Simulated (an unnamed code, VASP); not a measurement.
## BN: VASP beside the unnamed code

Aim: how closely do two programs agree when they are given the same cell, functional and k mesh? The cell is taken from a series of runs on this material, whose earlier steps may have relaxed, scaled, displaced or heated it; both programs get it as it stands.

Calculated with the unnamed code; plane waves, with VASP 6.6.1 beside it; PBE with D3(BJ).

## (1) Set-up

The cell holds 4 atoms: 2 B and 2 N. Cell: a = 2.507 Å, b = 2.507 Å, c = 30.460 Å, α = 90.0°, β = 90.0°, γ = 120.0°. Vacuum lies along c.

## (2) VASP: zone-centre phonons, PBE with D3(BJ), pair 1

Second derivatives magnify differences that forces hide, and they need a tight electronic threshold.

Lines of VASP's logs that name or quote its potential files are left out.

Contents of INCAR:

```
SYSTEM = BN
PREC = Accurate
ENCUT = 600
EDIFF = 1E-08
NELM = 120
ISMEAR = 0
SIGMA = 0.01
LREAL = .FALSE.
ALGO = Normal
GGA = PE
IVDW = 12
NBANDS = 14
LORBIT = 11
LWAVE = .FALSE.
LCHARG = .FALSE.
ISIF = 2
IBRION = 6
NFREE = 2
POTIM = 0.015
NSW = 1
LASPH = .TRUE.
GGA_COMPAT = .FALSE.
EFERMI = MIDGAP
NELMDL = -8
KPAR = 2
```

Contents of POSCAR:

```
BN
1.0
    2.5071099027      0.0000000000      0.0000000000
   -1.2535549514      2.1712208658      0.0000000000
    0.0000000000      0.0000000000     30.4600355200
B N
2 2
Direct
    0.3333333334      0.6666666668      0.2622457217
    0.6666666668      0.3333333334      0.3723562960
    0.6666666668      0.3333333334      0.2621955122
    0.3333333334      0.6666666668      0.3724065055
```

Contents of KPOINTS:

```
Automatic mesh
0
Gamma
12 12 1
0 0 0
```

Potentials, in the order of the species: B and N (PBE family, release 64).

Run with:

```sh
$ mpirun -np 2 vasp_std
```

Numbers of over 12 decimals in the logs are rounded to 6 here.

The program printed:

```text
[banner, memory and clock lines left out]
running    2 mpi-ranks, on    1 nodes
 distrk:  each k-point on    1 cores,    2 groups
 distr:  one band on    1 cores,    1 groups

 POSCAR found type information on POSCAR B N
 POSCAR found :  2 types and       4 ions
 LDA part: xc-table for (Slater+PW92), standard interpolation
 POSCAR, INCAR and KPOINTS ok, starting setup
 FFT: planning ... GRIDC
 FFT: planning ... GRID_SOFT
 FFT: planning ... GRID
 WAVECAR not read
 entering main loop
       N       E                     dE             d eps       ncg     rms          rms(c)
DAV:   1     0.151829871089E+03    0.15183E+03   -0.65180E+03   540   0.959E+02
DAV:   2    -0.197654455587E+02   -0.17160E+03   -0.14838E+03   906   0.202E+02
DAV:   3    -0.384215677671E+02   -0.18656E+02   -0.18505E+02   724   0.886E+01
DAV:   4    -0.388811445519E+02   -0.45958E+00   -0.45875E+00   718   0.171E+01
DAV:   5    -0.388908981306E+02   -0.97536E-02   -0.97486E-02   706   0.221E+00
DAV:   6    -0.388912008434E+02   -0.30271E-03   -0.30268E-03   724   0.414E-01
DAV:   7    -0.388912127931E+02   -0.11950E-04   -0.11949E-04   730   0.691E-02
DAV:   8    -0.388912133582E+02   -0.56516E-06   -0.56518E-06   744   0.144E-02    0.113E+01
DAV:   9    -0.356262379211E+02    0.32650E+01   -0.71223E+00   712   0.212E+01    0.504E+00
DAV:  10    -0.353333269092E+02    0.29291E+00   -0.85613E-01   730   0.644E+00    0.317E+00
DAV:  11    -0.352060845389E+02    0.12724E+00   -0.43141E-01   706   0.443E+00    0.765E-01
DAV:  12    -0.351921826476E+02    0.13902E-01   -0.48872E-02   712   0.169E+00    0.208E-01
DAV:  13    -0.351880606670E+02    0.41220E-02   -0.40091E-03   730   0.426E-01    0.844E-02
DAV:  14    -0.351856357402E+02    0.24249E-02   -0.11448E-03   754   0.240E-01    0.550E-02
[...]
DAV:  22    -0.351873032896E+02   -0.14685E-04   -0.33615E-07   640   0.215E-03    0.729E-04
DAV:  23    -0.351873059658E+02   -0.26762E-05   -0.14857E-08   570   0.888E-04    0.177E-04
DAV:  24    -0.351873087845E+02   -0.28187E-05   -0.19363E-08   536   0.857E-04    0.349E-04
DAV:  25    -0.351873094539E+02   -0.66930E-06   -0.47034E-09   530   0.482E-04    0.108E-04
DAV:  26    -0.351873096929E+02   -0.23904E-06   -0.41686E-09   500   0.367E-04    0.830E-05
DAV:  27    -0.351873097174E+02   -0.24504E-07   -0.31127E-10   548   0.167E-04    0.615E-05
DAV:  28    -0.351873097430E+02   -0.25587E-07   -0.43648E-10   488   0.151E-04    0.179E-05
DAV:  29    -0.351873097473E+02   -0.43101E-08   -0.31203E-11   494   0.102E-04
   1 F= -.35608806E+02 E0= -.35608806E+02  d E =0.000000E+00
[... from here on, the cycles between the ionic steps are left out ...]
   2 F= -.35604195E+02 E0= -.35604195E+02  d E =0.000000E+00
   4 F= -.35607188E+02 E0= -.35607188E+02  d E =0.000000E+00
   5 F= -.35607197E+02 E0= -.35607197E+02  d E =0.000000E+00
   6 F= -.35604193E+02 E0= -.35604193E+02  d E =0.000000E+00
   7 F= -.35604193E+02 E0= -.35604193E+02  d E =0.000000E+00
   8 F= -.35607179E+02 E0= -.35607179E+02  d E =0.000000E+00
 Finite differences progress:
  Degree of freedom:   4/  4
  Displacement:        1/  2
  Total:               7/  8
 bond charge predicted
       N       E                     dE             d eps       ncg     rms          rms(c)
DAV:   1    -0.351881979969E+02   -0.30978E-02   -0.37506E+00   532   0.138E+01    0.253E-01
DAV:   2    -0.351871171121E+02    0.10809E-02   -0.23095E-02   634   0.135E+00    0.165E-01
DAV:   3    -0.351861724709E+02    0.94464E-03   -0.21813E-03   720   0.476E-01    0.616E-02
DAV:   4    -0.351861984166E+02   -0.25946E-04   -0.71322E-04   706   0.239E-01    0.132E-02
DAV:   5    -0.351862119517E+02   -0.13535E-04   -0.41302E-05   724   0.687E-02    0.108E-02
DAV:   6    -0.351862188606E+02   -0.69089E-05   -0.30282E-06   764   0.253E-02    0.701E-03
DAV:   7    -0.351862383889E+02   -0.19528E-04   -0.49149E-06   700   0.540E-02    0.259E-03
DAV:   8    -0.351862459721E+02   -0.75832E-05   -0.49705E-06   700   0.210E-02    0.138E-03
DAV:   9    -0.351862556123E+02   -0.96401E-05   -0.81865E-07   836   0.170E-02    0.126E-03
DAV:  10    -0.351862628462E+02   -0.72340E-05   -0.13302E-06   684   0.100E-02    0.614E-04
DAV:  11    -0.351862655111E+02   -0.26649E-05   -0.28531E-07   718   0.446E-03    0.663E-04
DAV:  12    -0.351862669079E+02   -0.13968E-05   -0.51204E-08   682   0.191E-03    0.337E-04
DAV:  13    -0.351862680988E+02   -0.11909E-05   -0.46744E-08   706   0.243E-03    0.572E-04
DAV:  14    -0.351862690128E+02   -0.91400E-06   -0.48269E-08   670   0.175E-03    0.459E-04
DAV:  15    -0.351862692391E+02   -0.22629E-06   -0.10271E-08   602   0.875E-04    0.141E-04
DAV:  16    -0.351862693762E+02   -0.13712E-06   -0.47087E-09   568   0.427E-04    0.113E-04
DAV:  17    -0.351862694086E+02   -0.32386E-07   -0.56712E-10   566   0.178E-04    0.956E-05
DAV:  18    -0.351862694363E+02   -0.27759E-07   -0.35256E-10   518   0.169E-04    0.285E-05
DAV:  19    -0.351862694552E+02   -0.18812E-07   -0.19802E-10   482   0.133E-04    0.121E-05
DAV:  20    -0.351862694699E+02   -0.14709E-07   -0.12676E-10   482   0.889E-05    0.121E-05
DAV:  21    -0.351862694734E+02   -0.35084E-08   -0.23021E-12   572   0.481E-05
   9 F= -.35607186E+02 E0= -.35607186E+02  d E =0.000000E+00
 Finite differences progress:
  Degree of freedom:   4/  4
  Displacement:        2/  2
  Total:               8/  8
```

OUTCAR, selected parts (step 2):

```text
ion  position               nearest neighbor table
   1  0.333  0.667  0.262-   3 1.45   3 1.45   3 1.45
   2  0.667  0.333  0.372-   4 1.45   4 1.45   4 1.45
   3  0.667  0.333  0.262-   1 1.45   1 1.45   1 1.45
   4  0.333  0.667  0.372-   2 1.45   2 1.45   2 1.45

  LATTYP: Found a hexagonal cell.
 ALAT       =     2.5071099027
 C/A-ratio  =    12.1494616120

 Subroutine GETGRP returns: Found 12 space group operations
 (whereof  6 operations were pure point group operations)

The static configuration has the point symmetry C_3v.
 The point group associated with its full space group is D_3d.

 Found     19 irreducible k-points:

   k-points           NKPTS =     19   k-points in BZ     NKDIM =     19   number of bands    NBANDS=     14

   dimension x,y,z NGX =    20 NGY =   20 NGZ =  250
   dimension x,y,z NGXF=    40 NGYF=   40 NGZF=  500

   ENCUT  =  600.0 eV  44.10 Ry    6.64 a.u.   5.01  5.01 60.84*2*pi/ulx,y,z

   NELECT =      16.0000    total number of electrons

 k-points in reciprocal lattice and weights: Automatic mesh
   0.00000000  0.00000000  0.00000000       0.007
   0.08333333  0.00000000  0.00000000       0.042
   0.16666667 -0.00000000  0.00000000       0.042
   0.25000000  0.00000000  0.00000000       0.042
   0.33333333  0.00000000  0.00000000       0.042
   0.41666667  0.00000000  0.00000000       0.042
   0.50000000  0.00000000  0.00000000       0.021
   0.08333333  0.08333333  0.00000000       0.042
   0.16666667  0.08333333  0.00000000       0.083
[...]
0.33333333  0.25000000  0.00000000       0.083
   0.33333333  0.33333333  0.00000000       0.014

 Edisp (eV)   -0.42208

 average (electrostatic) potential at core
       1 -35.3435       2 -35.4051       3 -71.2520       4 -71.3144

 E-fermi :  -1.8490

 k-point     1 :       0.0000    0.0000    0.0000
  band No.  band energies     occupation
    ...
      4      -8.8137      2.00000
      5      -5.4618      2.00000
      6      -5.4618      2.00000
      7      -5.3958      2.00000
      8      -5.3958      2.00000
      9       0.7244      0.00000
     10       1.2346      0.00000
     11       1.8180      0.00000
     12       2.1574      0.00000
     13       2.3636      0.00000
    ...

 k-point     2 :       0.0833    0.0000    0.0000
  band No.  band energies     occupation
    ...
      4      -8.6404      2.00000
      5      -6.0197      2.00000
      6      -5.9544      2.00000
      7      -5.7198      2.00000
      8      -5.6532      2.00000
      9       0.9566      0.00000
     10       1.4504      0.00000
     11       2.0400      0.00000
     12       2.3777      0.00000
     13       2.5864      0.00000
    ...

 k-point     3 :       0.1667   -0.0000    0.0000
  band No.  band energies     occupation
    ...
      4      -8.1341      2.00000
      5      -7.4238      2.00000
      6      -7.3590      2.00000
      7      -6.3475      2.00000
      8      -6.2798      2.00000
      9       1.6159      0.00000
     10       2.0811      0.00000
     11       2.7038      0.00000
     12       3.0346      0.00000
     13       3.2341      0.00000
    ...

 Edisp (eV)   -0.42092

  Total       0.05626     0.05626    -0.07385    -0.00000    -0.00000     0.00000
  in kB       0.54358     0.54358    -0.71359    -0.00000    -0.00000     0.00000
  external pressure =        0.12 kB  Pullay stress =        0.00 kB

  energy-cutoff  :      600.00
  volume of cell :      165.81
      direct lattice vectors                 reciprocal lattice vectors
     2.507109903  0.000000000  0.000000000     0.398865642  0.230285186  0.000000000
    -1.253554951  2.171220866  0.000000000     0.000000000  0.460570371  0.000000000
     0.000000000  0.000000000 30.460035520     0.000000000  0.000000000  0.032829903

 POSITION                                       TOTAL-FORCE (eV/Angst)
 -----------------------------------------------------------------------------------
     -0.00000      1.44748      7.98801        -0.000000      0.000000     -0.214175
      1.25355      0.72374     11.34199         0.000000      0.000000     -0.000401
      1.25355      0.72374      7.97148        -0.000000      0.000000      0.216249
     -0.00000      1.44748     11.34352         0.000000     -0.000000     -0.001672
 -----------------------------------------------------------------------------------
    total drift:                               -0.000000     -0.000000      0.000015

  FREE ENERGIE OF THE ION-ELECTRON SYSTEM (eV)
  ---------------------------------------------------
  free  energy   TOTEN  =       -35.6071858451 eV

  energy  without entropy=      -35.6071858451  energy(sigma->0) =      -35.60718585

 Eigenvectors and eigenvalues of the dynamical matrix
 ----------------------------------------------------

   1 f  =   40.526194 THz   254.633586 2PiTHz 1351.808320 cm-1   167.602795 meV
             X         Y         Z           dx          dy          dz
     -0.000000  1.447481  7.988014    -0.433868    0.306481   -0.000000
      1.253555  0.723740 11.341986    -0.433868    0.306481    0.000000
      1.253555  0.723740  7.986485     0.381204   -0.269279    0.000000
     -0.000000  1.447481 11.343515     0.381204   -0.269279   -0.000000

   2 f  =   40.526194 THz   254.633586 2PiTHz 1351.808320 cm-1   167.602795 meV
             X         Y         Z           dx          dy          dz
     -0.000000  1.447481  7.988014    -0.306481   -0.433868   -0.000000
      1.253555  0.723740 11.341986    -0.306481   -0.433868   -0.000000
      1.253555  0.723740  7.986485     0.269279    0.381204   -0.000000
     -0.000000  1.447481 11.343515     0.269279    0.381204    0.000000

   3 f  =   40.524399 THz   254.622311 2PiTHz 1351.748463 cm-1   167.595374 meV
             X         Y         Z           dx          dy          dz
     -0.000000  1.447481  7.988014     0.433793   -0.306423   -0.000000
      1.253555  0.723740 11.341986    -0.433793    0.306423    0.000000
      1.253555  0.723740  7.986485    -0.381294    0.269339    0.000000
     -0.000000  1.447481 11.343515     0.381294   -0.269339    0.000000

   4 f  =   40.524399 THz   254.622311 2PiTHz 1351.748463 cm-1   167.595374 meV
             X         Y         Z           dx          dy          dz
     -0.000000  1.447481  7.988014     0.306423    0.433793    0.000000
      1.253555  0.723740 11.341986    -0.306423   -0.433793   -0.000000
      1.253555  0.723740  7.986485    -0.269339   -0.381294    0.000000
     -0.000000  1.447481 11.343515     0.269339    0.381294    0.000000

   5 f  =   23.964786 THz   150.575193 2PiTHz  799.379224 cm-1    99.110348 meV
             X         Y         Z           dx          dy          dz
     -0.000000  1.447481  7.988014    -0.000000    0.000000   -0.530188
      1.253555  0.723740 11.341986     0.000000   -0.000000    0.530188
      1.253555  0.723740  7.986485    -0.000000    0.000000    0.467869
     -0.000000  1.447481 11.343515     0.000000   -0.000000   -0.467869

   6 f  =   23.935750 THz   150.392755 2PiTHz  798.410694 cm-1    98.990265 meV
             X         Y         Z           dx          dy          dz
     -0.000000  1.447481  7.988014    -0.000000   -0.000000   -0.531202
      1.253555  0.723740 11.341986     0.000000    0.000000   -0.531202
      1.253555  0.723740  7.986485    -0.000000   -0.000000    0.466717
     -0.000000  1.447481 11.343515     0.000000    0.000000    0.466717

   7 f  =    2.287484 THz    14.372684 2PiTHz   76.302243 cm-1     9.460268 meV
             X         Y         Z           dx          dy          dz
     -0.000000  1.447481  7.988014    -0.000000   -0.000000    0.467869
      1.253555  0.723740 11.341986     0.000000    0.000000   -0.467869
      1.253555  0.723740  7.986485    -0.000000   -0.000000    0.530188
     -0.000000  1.447481 11.343515     0.000000    0.000000   -0.530188

   8 f  =    0.858296 THz     5.392835 2PiTHz   28.629684 cm-1     3.549627 meV
             X         Y         Z           dx          dy          dz
     -0.000000  1.447481  7.988014    -0.381848    0.268553    0.000000
      1.253555  0.723740 11.341986     0.381848   -0.268553    0.000000
      1.253555  0.723740  7.986485    -0.434423    0.305529    0.000000
     -0.000000  1.447481 11.343515     0.434423   -0.305529    0.000000

   9 f  =    0.858296 THz     5.392835 2PiTHz   28.629684 cm-1     3.549627 meV
             X         Y         Z           dx          dy          dz
     -0.000000  1.447481  7.988014    -0.268553   -0.381848   -0.000000
      1.253555  0.723740 11.341986     0.268553    0.381848   -0.000000
      1.253555  0.723740  7.986485    -0.305529   -0.434423   -0.000000
     -0.000000  1.447481 11.343515     0.305529    0.434423   -0.000000

  10 f/i=    0.001611 THz     0.010122 2PiTHz    0.053735 cm-1     0.006662 meV
             X         Y         Z           dx          dy          dz
     -0.000000  1.447481  7.988014    -0.000000    0.000000   -0.466717
      1.253555  0.723740 11.341986    -0.000000    0.000000   -0.466717
      1.253555  0.723740  7.986485    -0.000000    0.000000   -0.531202
     -0.000000  1.447481 11.343515    -0.000000    0.000000   -0.531202

  11 f/i=    0.002489 THz     0.015641 2PiTHz    0.083034 cm-1     0.010295 meV
             X         Y         Z           dx          dy          dz
     -0.000000  1.447481  7.988014    -0.260797    0.387057    0.000000
      1.253555  0.723740 11.341986    -0.260797    0.387057    0.000000
      1.253555  0.723740  7.986485    -0.296826    0.440530    0.000000
     -0.000000  1.447481 11.343515    -0.296826    0.440530    0.000000

  12 f/i=    0.002489 THz     0.015641 2PiTHz    0.083034 cm-1     0.010295 meV
             X         Y         Z           dx          dy          dz
     -0.000000  1.447481  7.988014     0.387057    0.260797    0.000000
      1.253555  0.723740 11.341986     0.387057    0.260797    0.000000
      1.253555  0.723740  7.986485     0.440530    0.296826    0.000000
     -0.000000  1.447481 11.343515     0.440530    0.296826    0.000000

 ELASTIC MODULI CONTR FROM IONIC RELAXATION (kBar)
 Direction    XX          YY          ZZ          XY          YZ          ZX
 --------------------------------------------------------------------------------
 XX         -72.4218     72.1596      1.9650      0.0000     -2.4928      0.0000
 YY          72.1596    -72.4218      1.9650      0.0000      2.4928     -0.0000
 ZZ           1.9650      1.9650    -29.7413     -0.0000      0.0000      0.0000
 XY           0.0000      0.0000     -0.0000    -72.2907     -0.0000     -2.4928
 YZ          -2.4928      2.4928      0.0000     -0.0000     -4.9708      0.0000
 ZX           0.0000     -0.0000      0.0000     -2.4928      0.0000     -4.9708
 --------------------------------------------------------------------------------

 total charge
# of ion       s       p       d       tot
------------------------------------------
    1        0.743   1.422   0.000   2.165
    2        0.743   1.422   0.000   2.165
    3        1.222   2.784   0.000   4.006
    4        1.222   2.784   0.000   4.006
--------------------------------------------------
tot          3.930   8.412   0.000  12.342

[... 3 further parts left out ...]
```

CONTCAR:

```
BN
   1.00000000000000
     2.5071099026999999    0.0000000000000000    0.0000000000000000
    -1.2535549514000000    2.1712208658000001    0.0000000000000000
     0.0000000000000000    0.0000000000000000   30.4600355200000017
  B               N
     2     2
Direct
     0.3333333333999988    0.6666666667999976    0.2622457216999976
     0.6666666667999976    0.3333333333999988    0.3723562959999995
     0.6666666667999976    0.3333333333999988    0.2617030636606639
     0.3333333333999988    0.6666666667999976    0.3724065055000025
```

Levels, forces or a CONTCAR printed for this step are those of its last displaced cell, not of the structure at rest.

[end of part 1 of 2]

[Lines on the potential files, build, host, timing and source positions are cut from VASP's logs without a mark.]

[Logs are printed without paths, hosts, clocks, repeated set-up lines and the standing remarks that a program may print on its own settings, such as how far it seeks lower states.]

[Hosts, paths, dates, database ids (printed as entryN), source tags and the programs' standing remarks are cut or masked in the printed files.]

[VASP runs that did not converge can be left out without a line of their own.]
